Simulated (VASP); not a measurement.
Level of theory: PBE GGA + U (Dudarev), VASP's PBE PAW potentials (set 64) (plane waves; VASP 6.6.1).

The input files of a VASP run:

**POSCAR**
```
CoO
1.0
  4.3452000000   2.1726000000   2.1726000000
  2.1726000000   4.3452000000   2.1726000000
  2.1726000000   2.1726000000   4.3452000000
Co O
2 2
Cartesian
  0.0000000000   0.0000000000   0.0000000000
  4.3452000000   4.3452000000   4.3452000000
  2.1726000000   2.1726000000   2.1726000000
  6.5178000000   6.5178000000   6.5178000000
```

### INCAR
```
# general
SYSTEM    = CoO
PREC      = Accurate
ENCUT     = 520
LREAL     = .FALSE.
LASPH     = .TRUE.

# electronic loop
EDIFF     = 1E-6
NELM      = 100
ALGO      = Normal
LMAXMIX   = 2

# smearing
ISMEAR    = 0
SIGMA     = 0.05

# functional
GGA       = PE

# spin
ISPIN     = 2
MAGMOM    = 3.0 -3.0 2*0.0

# DFT+U
LDAU      = .TRUE.
LDAUTYPE  = 2
LDAUL     = 2 -1
LDAUU     = 5.0 0
LDAUJ     = 0 0
LDAUPRINT = 1

# ions
ISIF      = 2

# output
LWAVE     = .FALSE.
LCHARG    = .FALSE.
LORBIT    = 10
```

### KPOINTS
```
K-points
0
Gamma
  8 8 8
```

POTCAR, in this order: Co O (PBE.64 set). Program: vasp_std.

### Question
Estimate the energy per atom (σ→0), cell moment, pressure, band gap (on the k-mesh).

### Answer

| Property | Result |
|---|---|
| energy per atom (σ→0) | -514.9 kJ/mol-atom |
| cell moment | 0.00 μB |
| band gap (on the k-mesh) | none (metal, semimetal or under 0.01 eV) |
| pressure | -99.8 kbar |

### OSZICAR
```
...
DAV:  18    -0.213521031965E+02   -0.10133E-03   -0.25357E-04  8331   0.346E-01    0.173E-02
DAV:  19    -0.213521525830E+02   -0.49387E-04   -0.71833E-05  7371   0.153E-01    0.109E-02
DAV:  20    -0.213521627844E+02   -0.10201E-04   -0.11493E-05  6395   0.493E-02    0.102E-02
DAV:  21    -0.213521726283E+02   -0.98439E-05   -0.14706E-05  6586   0.889E-02    0.279E-03
DAV:  22    -0.213521764939E+02   -0.38655E-05   -0.45604E-06  3736   0.346E-02    0.210E-03
DAV:  23    -0.213521781215E+02   -0.16277E-05   -0.33065E-06  4805   0.239E-02    0.100E-03
DAV:  24    -0.213521788324E+02   -0.71087E-06   -0.10766E-06  2857   0.158E-02
   1 F= -.21352179E+02 E0= -.21346660E+02  d E =-.110370E-01  mag=    -0.0000
```

The compound is CoO in the rock salt, AFM-II order structure. The cell was not relaxed at this level. The run is one of a series of settings (LDAU = .TRUE., LDAUJ = 0 0, LDAUL = 2 -1, LDAUTYPE = 2, LDAUU = 5.0 0, LMAXMIX = 2 against the base run), some of them coarse on purpose. Real CoO is an insulator. The gapless solution here, with partly filled bands at the Fermi level, is probably a metastable orbital state kept by the symmetry of the run, so its energy, pressure and missing gap are not those of the ground state. A start with broken orbital symmetry can open a gap.
